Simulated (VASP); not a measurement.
# LiGeN (P1) in VASP: a series of runs

Aim: see how the results for LiGeN move with the level of theory and the settings. Levels: PBE, r2SCAN. Tasks: relaxation of cell and atoms, single point.

All numbers are computed with VASP 6.6.1; they aren't measurements. Logs are shortened: lines on timing, memory, paths and dates and some standing lists are left out, and cuts for length are marked.

**1. Starting point**

The typed cell holds 12 atoms: a = 3.016 Å, b = 5.220 Å, c = 9.713 Å, α = 84.34°, β = 85.27°, γ = 89.88°.

The cell was built by a generator and needn't be a form met in nature.

**2. Relaxation of cell and atoms, PBE**

File INCAR:

```
SYSTEM = LiGeN
PREC = Accurate
ENCUT = 520
EDIFF = 1E-6
ISMEAR = 0
SIGMA = 0.1
LREAL = .FALSE.
LASPH = .TRUE.
NELM = 120
ALGO = Normal
ISIF = 3
LWAVE = .FALSE.
LCHARG = .FALSE.
GGA = PE
IBRION = 2
NSW = 90
EDIFFG = -0.01
KPAR = 8
```

File KPOINTS:

```
Automatic mesh
0
G
  7 4 4
  0 0 0
```

File POSCAR:

```
LiGeN
1.0
    3.0155212000      0.0000000000      0.0000000000
    0.0107545400      5.2199374500      0.0000000000
    0.8004939400      0.9554965400      9.6329504200
Li Ge N
4 4 4
Direct
    0.4200213800      0.0157859900      0.4952792400
    0.9513540600      0.5178335600      0.4926648900
    0.9356679900      0.0206295600      0.9990068700
    0.4246315800      0.5221382900      0.0017870700
    0.8454338300      0.1398340600      0.7301025000
    0.3456193600      0.6398465400      0.7299433400
    0.8675568900      0.3171128500      0.2341594500
    0.3661621500      0.8176061200      0.2341633400
    0.3739712200      0.3252747600      0.6259087300
    0.8722482900      0.8256565800      0.6245530200
    0.3921708800      0.1702521200      0.1286546800
    0.8944560300      0.6706566300      0.1292705800
```

Potentials or basis: VASP PAW PBE potentials, release 64 (Li_sv, Ge_d, N).

Command:

```bash
$ cat potpaw_PBE.64/Li_sv/POTCAR potpaw_PBE.64/Ge_d/POTCAR potpaw_PBE.64/N/POTCAR > POTCAR
$ mpirun -np 8 vasp_std > vasp.out
```

OUTCAR:

```text
SYSTEM = LiGeN
   PREC = Accurate
   ENCUT = 520
   EDIFF = 1E-6
   ISMEAR = 0
   LREAL = .FALSE.
   LASPH = .TRUE.
   NELM = 120
   ISIF = 3
   GGA = PE
   IBRION = 2
   NSW = 90
   EDIFFG = -0.01

 ion  position               nearest neighbor table
   1  0.420  0.016  0.495-  10 2.11   9 2.15  10 2.17
   2  0.951  0.518  0.493-   9 2.08  10 2.15
   3  0.936  0.021  0.999-  12 2.11  11 2.14  11 2.17   5 2.66
   4  0.425  0.522  0.002-  11 2.11  12 2.13  12 2.15   6 2.68
   5  0.845  0.140  0.730-   9 2.01   9 2.01  10 2.02   3 2.66
   6  0.346  0.640  0.730-   9 2.01  10 2.01  10 2.02   4 2.68
   7  0.868  0.317  0.234-  11 2.01  12 2.02  11 2.02
   8  0.366  0.818  0.234-  12 2.01  12 2.01  11 2.02
   9  0.374  0.325  0.626-   5 2.01   6 2.01   5 2.01   2 2.08   1 2.15
  10  0.872  0.826  0.625-   6 2.01   5 2.02   6 2.02   1 2.11   2 2.15   1 2.17
  11  0.392  0.170  0.129-   7 2.01   8 2.02   7 2.02   4 2.11   3 2.14   3 2.17
  12  0.894  0.671  0.129-   8 2.01   8 2.01   7 2.02   3 2.11   4 2.13   4 2.15

  LATTYP: Found a triclinic cell.
 ALAT       =     9.7132640230
 B/A-ratio  =     0.5374041637
 C/A-ratio  =     0.3104539517
 COS(alpha) =     0.0020602770
 COS(beta)  =     0.0824124556
 COS(gamma) =     0.0985398677

  Lattice vectors:

 A1 = (  -0.8004939400,  -0.9554965400,  -9.6329504200)
 A2 = (  -0.0107545400,  -5.2199374500,   0.0000000000)
 A3 = (  -3.0155212000,   0.0000000000,   0.0000000000)

Analysis of symmetry for initial positions (statically):
=====================================================================
 Subroutine PRICEL returns:
 Original cell was already a primitive cell.

 Routine SETGRP: Setting up the symmetry group for a
 triclinic supercell.

 Subroutine GETGRP returns: Found  1 space group operations
 (whereof  1 operations were pure point group operations)
 out of a pool of  2 trial point group operations.

The static configuration has the point symmetry C_1 .

Analysis of symmetry for dynamics (positions and initial velocities):
=====================================================================
 Subroutine PRICEL returns:
 Original cell was already a primitive cell.

 Routine SETGRP: Setting up the symmetry group for a
 triclinic supercell.

 Subroutine GETGRP returns: Found  1 space group operations
 (whereof  1 operations were pure point group operations)
 out of a pool of  2 trial point group operations.

The dynamic configuration has the point symmetry C_1 .

 Subroutine INISYM returns: Found  1 space group operations
 (whereof  1 operations are pure point group operations),
 and found     1 'primitive' translations

----------------------------------------------------------------------------------------

                                     Primitive cell

  volume of cell :     151.6307

  direct lattice vectors                    reciprocal lattice vectors
     3.015521200  0.000000000  0.000000000     0.331617632 -0.000683226 -0.027489510
     0.010754540  5.219937450  0.000000000     0.000000000  0.191573177 -0.019002227
     0.800493940  0.955496540  9.632950420     0.000000000  0.000000000  0.103810355

  length of vectors
     3.015521200  5.219948529  9.713264023     0.332755757  0.192513290  0.103810355

  position of ions in fractional coordinates (direct lattice)
     0.420021380  0.015785990  0.495279240
     0.951354060  0.517833560  0.492664890
     0.935667990  0.020629560  0.999006870
     0.424631580  0.522138290  0.001787070
     0.845433830  0.139834060  0.730102500
     0.345619360  0.639846540  0.729943340
     0.867556890  0.317112850  0.234159450
     0.366162150  0.817606120  0.234163340
     0.373971220  0.325274760  0.625908730
     0.872248290  0.825656580  0.624553020
     0.392170880  0.170252120  0.128654680
     0.894456030  0.670656630  0.129270580

  ion indices of the primitive-cell ions
   primitive index   ion index
                 1           1
[... 25 lines left out ...]
     0.000000000  0.000000000  0.025952589     0.000000000  0.000000000  0.250000000

  Length of vectors
     0.047536537  0.048128322  0.025952589

  Shift w.r.t. Gamma in fractional coordinates (k-lattice)
     0.000000000  0.000000000  0.000000000

 Subroutine IBZKPT returns following result:
 ===========================================

 Found     58 irreducible k-points:

 Following reciprocal coordinates:
            Coordinates               Weight
  0.000000  0.000000  0.000000      1.000000
  0.142857 -0.000000 -0.000000      2.000000
  0.285714  0.000000  0.000000      2.000000
  0.428571  0.000000  0.000000      2.000000
  0.000000  0.250000  0.000000      2.000000
  0.142857  0.250000 -0.000000      2.000000
[... 16 lines left out ...]
  0.000000  0.250000  0.250000      2.000000
  0.142857  0.250000  0.250000      2.000000
 [... further k-points ...]
   k-points           NKPTS =     58   k-points in BZ     NKDIM =     58   number of bands    NBANDS=     52
   number of dos      NEDOS =    301   number of ions     NIONS =     12
   total plane-waves  NPLWV =  69120
   dimension x,y,z NGX =    24 NGY =   40 NGZ =   72
   dimension x,y,z NGXF=    48 NGYF=   80 NGZF=  144
   ions per type =               4   4   4
   NGX,Y,Z   is equivalent  to a cutoff of  13.23, 12.74, 12.32 a.u.
   NGXF,Y,Z  is equivalent  to a cutoff of  26.46, 25.48, 24.65 a.u.
 SYSTEM =  LiGeN
   PREC   = accura    normal or accurate (medium, high low for compatibility)
   ISTART =      0    job   : 0-new  1-cont  2-samecut
   ICHARG =      2    charge: 1-file 2-atom 10-const
   ISPIN  =      1    spin polarized calculation?
   LNONCOLLINEAR =      F non collinear calculations
   LSORBIT =      F    spin-orbit coupling
   LASPH  =      T    aspherical Exc in radial PAW
   ENCUT  =  520.0 eV  38.22 Ry    6.18 a.u.   5.61  9.71 18.06*2*pi/ulx,y,z
   NELM   =    120;   NELMIN=  2; NELMDL= -5     # of ELM steps
   EDIFF  = 0.1E-05   stopping-criterion for ELM
   LREAL  =      F    real-space projection
   EDIFFG = -.1E-01   stopping-criterion for IOM
   NSW    =     90    number of steps for IOM
   IBRION =      2    ionic relax: 0-MD 1-quasi-New 2-CG
   NFREE  =      1    steps in history (QN), initial steepest desc. (CG)
   ISIF   =      3    stress and relaxation
   ISYM   =      2    0-nonsym 1-usesym 2-fastsym
   POTIM  = 0.5000    time-step for ionic-motion
   TEBEG  =    0.0;   TEEND  =   0.0 temperature during run
   PSTRESS=    0.0 pullay stress
   NELECT =      88.0000    total number of electrons
   NUPDOWN=      -1.0000    fix difference up-down
   EMIN   =  10.00;   EMAX   =-10.00  energy-range for DOS
   EFERMI =   0.00;   METHOD = LEGACY
   ISMEAR =     0;   SIGMA  =   0.10  broadening in eV -4-tet -1-fermi 0-gaus
   EFERMI_NEDOS =   21; number of points for ismear=-14 and -15
   IALGO  =     38    algorithm
   IMIX   =      4    mixing-type and parameters
     AMIX     =   0.40;   BMIX     =  1.00
     AMIX_MAG =   1.60;   BMIX_MAG =  1.00
  volume/ion in A,a.u.               =      12.64        85.27
  Fermi-wavevector in a.u.,A,eV,Ry     =   1.365547  2.580510 25.371045  1.864719
  Thomas-Fermi vector in A             =   2.491766
   LORBIT       =      0    0 simple, 1 ext, 2 COOP (PROOUT), +10 PAW based schemes
   GGA     = PE    functional components
   LHFCALC =     F    Hartree Fock is set to
   AEXX    =    0.0000 exact exchange contribution
   IVDW    =     0    specifies the selected vdW correction
   LEPSILON=     F    determine dielectric tensor
   LRPA    =     F    only Hartree local field effects (RPA)
 conjugate gradient relaxation of ions
 non-spin polarized calculation
 Gauss-broadening in eV      SIGMA  =   0.10
  energy-cutoff  :      520.00
  volume of cell :      151.63
 maximum number of plane-waves:      4109
   NGX = 11   NGY = 19   NGZ = 35

--------------------------------------- Ionic step        1  -------------------------------------------

 number of electron      88.0000019 magnetization

 Free energy of the ion-electron system (eV)
  ---------------------------------------------------
  ext. energy  EPLUGINS =         0.00000000
  ---------------------------------------------------
  free energy    TOTEN  =       -62.60268491 eV

  energy without entropy =      -62.60268491  energy(sigma->0) =      -62.60268491

------------------------ aborting loop because EDIFF is reached ----------------------------------------

  FORCE on cell =-STRESS in cart. coord.  units (eV):
  Direction    XX          YY          ZZ          XY          YZ          ZX
  --------------------------------------------------------------------------------------
  -------------------------------------------------------------------------------------
  Total        0.3940388      0.1754203      0.1984175     -0.2075195      0.1821564     -0.2618949
  in kB        4.1635386      1.8535466      2.0965424     -2.1927170      1.9247220     -2.7672646
  external PRESSURE =       2.7045425 kB  Pullay stress =       0.0000000 kB
[... 119 lines left out ...]
  FREE ENERGIE OF THE ION-ELECTRON SYSTEM (eV)
  ---------------------------------------------------
  free  energy   TOTEN  =       -62.6091916243 eV

  energy  without entropy=      -62.6091916243  energy(sigma->0) =      -62.60919162

[... ionic steps 4 to 36 ...]

--------------------------------------- Ionic step       37  -------------------------------------------

 number of electron      87.9999937 magnetization

------------------------ aborting loop because EDIFF is reached ----------------------------------------
[... 87 lines left out ...]
--------------------------------------- Ionic step       39  -------------------------------------------

 number of electron      87.9999935 magnetization

 Free energy of the ion-electron system (eV)
  ---------------------------------------------------
  ext. energy  EPLUGINS =         0.00000000
  ---------------------------------------------------
  free energy    TOTEN  =       -62.65178995 eV

  energy without entropy =      -62.65178995  energy(sigma->0) =      -62.65178995

 E-fermi :   4.8258     XC(G=0): -10.2288

 val. band max:        4.2889365719   @ k =   0.2857   0.0000   0.0000
 cond. band min:       5.6478432569   @ k =   0.0000   0.0000   0.5000
 fundamental gap:      1.3589066849
 Fermi energy:         4.8258190596

 k-point     1 :       0.0000    0.0000    0.0000
  band No.  band energies     occupation
      1     -40.7595      2.00000
      2     -40.7434      2.00000
      3     -40.7419      2.00000
      4     -40.7259      2.00000
      5     -19.8671      2.00000
      6     -19.8072      2.00000
[... 1309 lines left out ...]
     51      10.1868      0.00000
     52      10.5815      0.00000

 [... further k-points ...]

------------------------ aborting loop because EDIFF is reached ----------------------------------------

  FORCE on cell =-STRESS in cart. coord.  units (eV):
  Direction    XX          YY          ZZ          XY          YZ          ZX
  --------------------------------------------------------------------------------------
  -------------------------------------------------------------------------------------
  Total       -0.0393278     -0.0198868     -0.0285675      0.0137458      0.0104658      0.0014054
  in kB       -0.4142826     -0.2094896     -0.3009325      0.1448001      0.1102479      0.0148045
  external PRESSURE =      -0.3082349 kB  Pullay stress =       0.0000000 kB
[... 27 lines left out ...]
  FREE ENERGIE OF THE ION-ELECTRON SYSTEM (eV)
  ---------------------------------------------------
  free  energy   TOTEN  =       -62.6517899476 eV

  energy  without entropy=      -62.6517899476  energy(sigma->0) =      -62.65178995

 reached required accuracy - stopping structural energy minimisation
```

It took 30 min on 8 MPI ranks of Intel Xeon Platinum 8488C (Sapphire Rapids), shared host; peak memory 0.54 GiB.

The run converged, but some of its settings lie outside the range that counts as converged, so its numbers aren't taken as properties of the crystal.

Results:

```
Free energy                            : -62.6518 eV
Relaxed volume                         : 12.67 Å³/atom
Relaxed cell                           : a = 3.021 Å, b = 5.229 Å, c = 9.758 Å, α = 80.74°, β = 89.16°, γ = 89.97°
Space group after relaxing (to 0.05 Å) : P1 (No. 1)
Energy gained by relaxing              : 4.1 meV/atom
Ionic steps                            : 39
Largest force after relaxing           : 0.010 eV/Å
Band gap on the k mesh                 : 1.36 eV
```

Caveat: the cutoff is under 1.25 times the usual one of these potentials, so pressure, stress and relaxed cells hold a basis-set (Pulay) error; an odd mesh through Γ misses points on the zone boundary, where band edges often lie.

**3. Relaxation of cell and atoms, PBE**

This run uses another cell than the first one, of 12.67 Å³/atom, 1.003 times its volume.

INCAR, as its differences from that of step 2:

```diff
@@ -3,3 +3,3 @@
 ENCUT = 520
-EDIFF = 1E-6
+EDIFF = 1E-7
 ISMEAR = 0
@@ -15,4 +15,5 @@
 IBRION = 2
-NSW = 90
-EDIFFG = -0.01
+NSW = 60
+EDIFFG = -0.005
+POTIM = 0.3
 KPAR = 8
```

KPOINTS is that of step 2.

File POSCAR:

```
LiGeN                                   
1.0
    3.0187660823     -0.0009175772     -0.1029576458
    0.0095301241      5.2262010924      0.1657736954
    0.4726163440      1.2628784849      9.6644714667
  Li              Ge              N             
     4     4     4
Direct
     0.3851444857465024    0.0351070864758394    0.4937181737916603
     0.8857107464432821    0.5353036349992858    0.4937977896924038
     0.9065402193113814    0.0337517551552536    0.0030485363528349
     0.4062418163768889    0.5333574584784587    0.0028726773285693
     0.8755595178996266    0.1325458719035209    0.7272307405241396
     0.3753009974874605    0.6326195769567203    0.7271805384431006
     0.8960978608391127    0.2970876879406817    0.2359962129254518
     0.3958811631967684    0.7970315854902729    0.2359233410112003
     0.3805401033358883    0.3306457342487240    0.6223800357770074
     0.8804102274515914    0.8306736977463451    0.6223435827976836
     0.4009163133466227    0.1622673041168264    0.1305325944703031
     0.9009502085648852    0.6622356664880773    0.1304694868856429
```

Potentials or basis: VASP PAW PBE potentials, release 64 (Li_sv, Ge_d, N).

Command:

```bash
$ cat potpaw_PBE.64/Li_sv/POTCAR potpaw_PBE.64/Ge_d/POTCAR potpaw_PBE.64/N/POTCAR > POTCAR
$ mpirun -np 8 vasp_std > vasp.out
```

Run time: 18 min. Hardware: 8 MPI ranks of Intel Xeon Platinum 8488C (Sapphire Rapids), shared host; peak memory 0.55 GiB.

These settings aren't checked as converged: the numbers below hold their error.

Results:

```yaml
Free_energy: -62.6570 eV
Relaxed_volume: 12.69 Å³/atom
Relaxed_cell: a = 3.021 Å, b = 5.231 Å, c = 9.784 Å, α = 80.06°, β = 89.42°, γ = 89.98°
Space_group_after_relaxing_to_0.05_Å: P1 (No. 1)
Energy_gained_by_relaxing: 0.1 meV/atom
Ionic_steps: 20
Largest_force_after_relaxing: 0.004 eV/Å
Band_gap_on_the_k_mesh: 1.33 eV
```

Caveat: the cutoff is under 1.25 times the usual one of these potentials, so pressure, stress and relaxed cells hold a basis-set (Pulay) error; an odd mesh through Γ misses points on the zone boundary, where band edges often lie.

**4. Single point, r2SCAN**

This run uses another cell than the first one, of 12.69 Å³/atom, 1.004 times its volume.

File INCAR:

```
PREC = Accurate ; ENCUT = 520
EDIFF = 1E-6 ; ISMEAR = 0
SIGMA = 0.1 ; LREAL = False
LASPH = True ; NELM = 150
ALGO = Normal ; ISIF = 2
LWAVE = False ; LCHARG = False
METAGGA = R2SCAN ; LMIXTAU = True
KPAR = 8
```

File KPOINTS:

```
regular mesh
0
Gamma
  7 4 4
```

File POSCAR:

```
LiGeN                                   
1.0
    3.0189139584     -0.0008874792     -0.1098637536
    0.0103362083      5.2275776933      0.1980485743
    0.4512119636      1.3224104289      9.6832477014
  Li              Ge              N             
     4     4     4
Direct
     0.3849865334638938    0.0391413878528562    0.4937746624884523
     0.8845364515930947    0.5391567286107330    0.4937500188296103
     0.9045363152580638    0.0353924713406693    0.0030543093793945
     0.4047477385690118    0.5355059383680092    0.0030902092027125
     0.8774804061967530    0.1307861006809358    0.7271531356361027
     0.3774152874013195    0.6307863018436901    0.7271507622503359
     0.8966654358656174    0.2935900859624265    0.2358838647014548
     0.3966476078399586    0.7936195162316798    0.2359088850686599
     0.3810655805148742    0.3312957639424903    0.6223714067670129
     0.8810806045439010    0.8312992888149987    0.6223532396537319
     0.4000447074264478    0.1610212613475310    0.1304824641535003
     0.9000869913270688    0.6610322150039927    0.1305207518690302
```

Command:

```bash
$ cat potpaw_PBE.64/Li_sv/POTCAR potpaw_PBE.64/Ge_d/POTCAR potpaw_PBE.64/N/POTCAR > POTCAR
$ mpirun -np 8 vasp_std > vasp.out
```

It took 6.1 min on 8 MPI ranks of Intel Xeon Platinum 8488C (Sapphire Rapids), shared host; peak memory 0.54 GiB.

Results (log left out):

| Property | Result |
| --- | --- |
| Free energy | -106.2757 eV |
| Largest force | 0.407 eV/Å |
| Band gap on the k mesh | 1.65 eV |

Forces on the atoms (eV/Å):
```
Li  -0.003  0.037  0.083
Li  -0.007  0.036  0.081
Li   0.019 -0.038  0.042
Li   0.021 -0.044  0.040
Ge  -0.022  0.011 -0.405
Ge  -0.021  0.012 -0.405
Ge  -0.019  0.025 -0.405
Ge  -0.018  0.025 -0.406
N    0.012 -0.014  0.339
N    0.013 -0.014  0.341
N    0.013 -0.018  0.348
N    0.013 -0.019  0.346
```

Levels at points of the mesh, in eV from the valence-band top:
```
           k point  band 41  band 42  band 43  band 44  band 45  band 46  band 47  band 48
(0.00, 0.00, 0.00)    -0.86    -0.86    -0.76    -0.25     1.90     2.51     3.00     4.03
(0.00, 0.50, 0.00)    -1.49    -1.49    -0.10    -0.09     4.20     4.20     4.85     4.85
(0.00, 0.00, 0.50)    -1.16    -0.86    -0.86    -0.74     1.65     2.84     3.54     3.77
(0.00, 0.50, 0.50)    -1.19    -1.19    -0.41    -0.41     4.31     4.32     4.66     4.66
```

Caveat: the cutoff is under 1.25 times the usual one of these potentials, so pressure, stress and relaxed cells hold a basis-set (Pulay) error; the PAW data sets were made with another functional, which shifts forces and pressure a little; an odd mesh through Γ misses points on the zone boundary, where band edges often lie.
